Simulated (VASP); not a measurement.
## CeNi2As2: structure and properties in VASP

Wanted: the relaxed cell of CeNi2As2 and its properties. The steps: full relaxation (PBEsol + U), single point with fields (PBEsol + U), bands along the symmetry lines (PBEsol + U), total and projected DOS (PBEsol + U), zone-centre phonons (PBEsol + U), electric field gradients (PBEsol + U), optical spectrum (PBEsol + U) and band structure (PBEsol + U), changed input. The start is a computed cell from the Materials Project.

Method: PBEsol, DFT+U (Ce f 5 eV, Ni d 3 eV), spin-polarised from a ferromagnetic start; plane waves and PAW (Ce, Ni, As), in VASP 6.6.1.

### 1. The starting structure

Before any relaxation, the start is as follows. The structure is tetragonal, space group I4/mmm (No. 139). Conventional cell: a = 4.014 Å, b = 4.014 Å, c = 10.093 Å, α = 90.00°, β = 90.00°, γ = 90.00°. Nearest to Ce lie 10 As at 3.14 to 3.70 Å and 8 Ni at 3.22 Å. Ni has 4 As at 2.33 Å and 4 Ni at 2.84 Å and 4 Ce at 3.22 Å nearest. As has 4 Ni at 2.33 Å and 5 As at 2.69 to 3.69 Å and 5 Ce at 3.14 to 3.70 Å nearest. Farther neighbours are not listed.

Coordinates:

```cif
data_structure
_symmetry_space_group_name_H-M 'I4/mmm'
_symmetry_Int_Tables_number 139
_cell_length_a 4.0143
_cell_length_b 4.0143
_cell_length_c 10.0928
_cell_angle_alpha 90.000
_cell_angle_beta 90.000
_cell_angle_gamma 90.000
_cell_volume 162.64
loop_
_atom_site_label
_atom_site_type_symbol
_atom_site_symmetry_multiplicity
_atom_site_Wyckoff_symbol
_atom_site_fract_x
_atom_site_fract_y
_atom_site_fract_z
_atom_site_occupancy
Ce1 Ce 2 a 0.00000 0.00000 0.00000 1
Ni1 Ni 4 d 0.50000 0.00000 0.25000 1
As1 As 4 e 0.50000 0.50000 0.13344 1
```

### 2. Full relaxation (PBEsol + U)

Properties are meant for the cell that this level of theory prefers, so cell and atoms are relaxed first (ISIF = 3) until forces and stress are small; EDIFFG sets the threshold. PBEsol restores the gradient expansion of exchange and is tuned for the cells of solids. A Hubbard U penalises fractional filling of the localised shell, which semilocal functionals favour.

The input, INCAR:

```
SYSTEM = CeNi2As2
PREC = Accurate
ENCUT = 400
EDIFF = 1E-06
NELM = 150
ISMEAR = 1
SIGMA = 0.2
LREAL = .FALSE.
ALGO = Normal
GGA = PS
NBANDS = 29
ISPIN = 2
MAGMOM = 1 1 1 0 0
LDAU = .TRUE.
LDAUTYPE = 2
LDAUL = 3 2 -1
LDAUU = 5 3 0
LDAUJ = 0 0 0
LDAUPRINT = 1
LASPH = .TRUE.
LMAXMIX = 6
AMIX = 0.2
BMIX = 1E-04
AMIX_MAG = 0.8
BMIX_MAG = 1E-04
LORBIT = 11
LWAVE = .FALSE.
LCHARG = .FALSE.
KPAR = 4
IBRION = 2
NSW = 60
ISIF = 3
EDIFFG = -0.01
```

The input, POSCAR:

```
CeNi2As2
1.0
   -2.0071461965      2.0071461965      5.0463943770
    2.0071461965     -2.0071461965      5.0463943770
    2.0071461965      2.0071461965     -5.0463943770
Ce Ni As
1 2 2
Direct
    0.0000000000      0.0000000000      0.0000000000
    0.2500000000      0.7500000000      0.5000000000
    0.7500000000      0.2500000000      0.5000000000
    0.6334388400      0.6334388400      0.0000000000
    0.3665611600      0.3665611600      0.0000000000
```

The input, KPOINTS:

```
Automatic mesh
0
Gamma
9 9 9
0 0 0
```

The projector-augmented-wave data sets are Ce, Ni and As (PBE family, release 64).

Launch:

```console
$ mpirun -np 4 vasp_std
```

Log:

```text
[banner, memory and clock lines left out]
running    4 mpi-ranks, on    1 nodes
 distrk:  each k-point on    1 cores,    4 groups
 distr:  one band on    1 cores,    1 groups

 POSCAR found type information on POSCAR CeNiAs
 POSCAR found :  3 types and       5 ions
|                                                                             |
|               ----> ADVICE to this user running VASP <----                  |
|                                                                             |
|     You enforced a specific xc type in the INCAR file but a different       |
|     [... a line on the potential file left out ...]
|     I HOPE YOU KNOW WHAT YOU ARE DOING!                                     |
|                                                                             |

 LDA part: xc-table for (Slater+PW92), standard interpolation
 POSCAR, INCAR and KPOINTS ok, starting setup
 FFT: planning ... GRIDC
 FFT: planning ... GRID_SOFT
 FFT: planning ... GRID
 WAVECAR not read
 entering main loop
       N       E                     dE             d eps       ncg     rms          rms(c)
DAV:   1     0.307363271732E+03    0.30736E+03   -0.14753E+04  8700   0.143E+03
DAV:   2     0.166336445955E+02   -0.29073E+03   -0.27034E+03  9604   0.301E+02
DAV:   3    -0.279283140029E+02   -0.44562E+02   -0.42813E+02 11284   0.132E+02
DAV:   4    -0.298384271748E+02   -0.19101E+01   -0.18840E+01 13069   0.287E+01
DAV:   5    -0.299703759090E+02   -0.13195E+00   -0.13181E+00 16023   0.586E+00    0.174E+01
DAV:   6    -0.278510997790E+02    0.21193E+01   -0.15908E+01 13531   0.440E+01    0.105E+01
DAV:   7    -0.282226358991E+02   -0.37154E+00   -0.87637E+00 14540   0.261E+01    0.146E+01
DAV:   8    -0.277829397853E+02    0.43970E+00   -0.46013E+00 14876   0.227E+01    0.678E+00
DAV:   9    -0.277079786633E+02    0.74961E-01   -0.17665E+00 14567   0.123E+01    0.423E+00
DAV:  10    -0.281833882685E+02   -0.47541E+00   -0.15715E+00 13253   0.409E+00    0.632E+00
DAV:  11    -0.281085568734E+02    0.74831E-01   -0.25356E-02 14204   0.121E+00    0.654E+00
DAV:  12    -0.285298702589E+02   -0.42131E+00   -0.31097E-01 14860   0.459E+00    0.484E+00
DAV:  13    -0.286808251398E+02   -0.15095E+00   -0.12246E-01 13526   0.316E+00    0.348E+00
DAV:  14    -0.287998355331E+02   -0.11901E+00   -0.33164E-01 13031   0.500E+00    0.159E+00
DAV:  15    -0.287902317323E+02    0.96038E-02   -0.80501E-02 15609   0.169E+00    0.121E+00
DAV:  16    -0.287648982036E+02    0.25334E-01   -0.60725E-02 13018   0.235E+00    0.623E-01
DAV:  17    -0.287560022740E+02    0.88959E-02   -0.34971E-02 15610   0.172E+00    0.320E-01
DAV:  18    -0.287556795345E+02    0.32274E-03   -0.10289E-02 13346   0.762E-01    0.157E-01
DAV:  19    -0.287555888433E+02    0.90691E-04   -0.23368E-03 15204   0.343E-01    0.127E-01
DAV:  20    -0.287556902778E+02   -0.10143E-03   -0.58336E-04 13253   0.200E-01    0.644E-02
DAV:  21    -0.287559453808E+02   -0.25510E-03   -0.11688E-03 13353   0.264E-01    0.726E-02
DAV:  22    -0.287558676499E+02    0.77731E-04   -0.23661E-04 15109   0.109E-01    0.523E-02
DAV:  23    -0.287558549990E+02    0.12651E-04   -0.36792E-05 13136   0.490E-02    0.447E-02
DAV:  24    -0.287558258375E+02    0.29161E-04   -0.27387E-05 12761   0.467E-02    0.306E-02
DAV:  25    -0.287558096532E+02    0.16184E-04   -0.19393E-05 13049   0.347E-02    0.202E-02
DAV:  26    -0.287558056837E+02    0.39695E-05   -0.38983E-06 12207   0.144E-02    0.159E-02
DAV:  27    -0.287558017286E+02    0.39551E-05   -0.34441E-06 10933   0.142E-02    0.123E-02
DAV:  28    -0.287558000582E+02    0.16703E-05   -0.23868E-06  9713   0.130E-02    0.953E-03
DAV:  29    -0.287557982713E+02    0.17869E-05   -0.49065E-06 12252   0.175E-02    0.449E-03
DAV:  30    -0.287557980517E+02    0.21965E-06   -0.20485E-06 10043   0.110E-02
   1 F= -.28755798E+02 E0= -.28756492E+02  d E =-.287558E+02  mag=     0.9872
 curvature:   0.00 expect dE= 0.000E+00 dE for cont linesearch  0.000E+00
 trial: gam= 0.00000 g(F)=  0.837E-03 g(S)=  0.113E-01 ort = 0.000E+00 (trialstep = 0.100E+01)
 search vector abs. value=  0.121E-01
 bond charge predicted
       N       E                     dE             d eps       ncg     rms          rms(c)
DAV:   1    -0.287909271268E+02   -0.35129E-01   -0.96844E-01 11328   0.127E+01    0.129E+00
DAV:   2    -0.287819692792E+02    0.89578E-02   -0.16585E-01 11735   0.545E+00    0.827E-01
DAV:   3    -0.287739697408E+02    0.79995E-02   -0.27224E-02 14095   0.239E+00    0.614E-01
DAV:   4    -0.287658944417E+02    0.80753E-02   -0.25696E-02 14723   0.153E+00    0.197E-01
DAV:   5    -0.287653779225E+02    0.51652E-03   -0.37784E-03 13334   0.718E-01    0.108E-01
DAV:   6    -0.287652256610E+02    0.15226E-03   -0.15096E-03 12957   0.328E-01    0.632E-02
DAV:   7    -0.287652218228E+02    0.38382E-05   -0.17451E-04 13370   0.135E-01    0.365E-02
DAV:   8    -0.287652176913E+02    0.41315E-05   -0.79432E-05 13484   0.745E-02    0.138E-02
DAV:   9    -0.287652195916E+02   -0.19004E-05   -0.79844E-06 15153   0.187E-02    0.861E-03
DAV:  10    -0.287652202189E+02   -0.62724E-06   -0.29506E-06  8865   0.206E-02
   2 F= -.28765220E+02 E0= -.28765842E+02  d E =-.942217E-02  mag=     0.9933
[... from here on, the cycles between the ionic steps are left out ...]
   3 F= -.28768536E+02 E0= -.28769020E+02  d E =-.127379E-01  mag=     0.9959
   4 F= -.28768717E+02 E0= -.28769151E+02  d E =-.129194E-01  mag=     0.9962
   5 F= -.28767789E+02 E0= -.28767960E+02  d E =0.928528E-03  mag=     0.9970
   6 F= -.28770388E+02 E0= -.28770726E+02  d E =-.167077E-02  mag=     0.9967
   7 F= -.28770387E+02 E0= -.28770727E+02  d E =-.166953E-02  mag=     0.9967
   8 F= -.28769947E+02 E0= -.28770337E+02  d E =-.122944E-02  mag=     0.9965
   9 F= -.28770384E+02 E0= -.28770726E+02  d E =-.166678E-02  mag=     0.9967
 curvature:  -0.00 expect dE=-0.168E-08 dE for cont linesearch -0.282E-09
 ZBRENT: accuracy reached
 trial: gam=-0.06424 g(F)=  0.181E-04 g(S)=  0.551E-04 ort = 0.358E-03 (trialstep = 0.107E+01)
 search vector abs. value=  0.702E-04
 bond charge predicted
       N       E                     dE             d eps       ncg     rms          rms(c)
DAV:   1    -0.287706464324E+02   -0.26210E-03   -0.72639E-03 12620   0.110E+00    0.131E-01
DAV:   2    -0.287705355554E+02    0.11088E-03   -0.18333E-03 12013   0.608E-01    0.716E-02
DAV:   3    -0.287704613595E+02    0.74196E-04   -0.28478E-04 14274   0.249E-01    0.485E-02
DAV:   4    -0.287704114907E+02    0.49869E-04   -0.21674E-04 14457   0.127E-01    0.181E-02
DAV:   5    -0.287704069367E+02    0.45540E-05   -0.33549E-05 14006   0.650E-02    0.101E-02
DAV:   6    -0.287704056104E+02    0.13263E-05   -0.99535E-06 12794   0.307E-02    0.642E-03
DAV:   7    -0.287704054317E+02    0.17863E-06   -0.10634E-06  7267   0.136E-02
  10 F= -.28770405E+02 E0= -.28770754E+02  d E =-.212452E-04  mag=     0.9968
 trial-energy change:   -0.000021  1 .order   -0.000023   -0.000054    0.000008
 step:   0.9269(harm=  0.9269)  dis= 0.00052  next Energy=   -28.770407 (dE=-0.232E-04)
 reached required accuracy - stopping structural energy minimisation
```

The job ended after 11 min (4 MPI ranks of Intel Xeon Platinum 8488C (Sapphire Rapids), shared host; peak memory 1.9 GiB).

Lines that name or quote the potential files are left out of all logs, and their timing lines are given in words.

(Part 1 of 9 ends here.)

[Lines on the potential files, build, host, timing and source positions are cut from VASP's logs without a mark.]

[Logs are printed without paths, hosts, clocks, repeated set-up lines and the standing remarks that a program may print on its own settings, such as how far it seeks lower states.]

[Hosts, paths, dates, database ids (printed as entryN), source tags and the programs' standing remarks are cut or masked in the printed files.]

[A measured line is paired with the nearest computed mode of its activity, which favours agreement.]

[In band tables of VASP the shares of atoms and orbitals are scaled to a sum of 1 inside the atoms' spheres.]
